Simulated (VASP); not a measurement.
```xyz
8
Lattice="3.7726 0.0000 0.0000 -1.8863 3.2671 0.0000 0.0000 0.0000 16.5256" Properties=species:S:1:pos:R:3 pbc="T T T"
Ga     0.0054     2.1884     2.9199
Ga     1.8640     1.1079    13.5900
Ga     1.8926     1.1078    11.1706
Ga    -0.0223     2.1883     5.3469
Se     0.0246     2.1601    10.0383
Se     1.8994     1.0847     6.5159
Se     1.8765     1.0763     1.7530
Se     0.0052     2.1551    14.7679
```

Calculation: revPBE GGA, VASP's PBE PAW potentials (set 64) (plane waves; VASP 6.6.1). Numerical set-up: 300 eV cut-off, 5×5×1 Γ-centred mesh, Gaussian smearing of 0.010 eV, potentials Ga_d Se.

At this cut-off the stress carries a Pulay error, which pulls relaxed volumes low.

Task: What does the run give for the energy per atom (σ→0), pressure?

Result: 
```
Quantity                        Value
---------------------  --------------
energy per atom (σ→0)  -3.487 eV/atom
pressure                    37.1 kbar
```

The structure comes from a computed database's GaSe entry, a phase known from measurement. The cell was not relaxed at this level, atoms are displaced from their ideal sites.
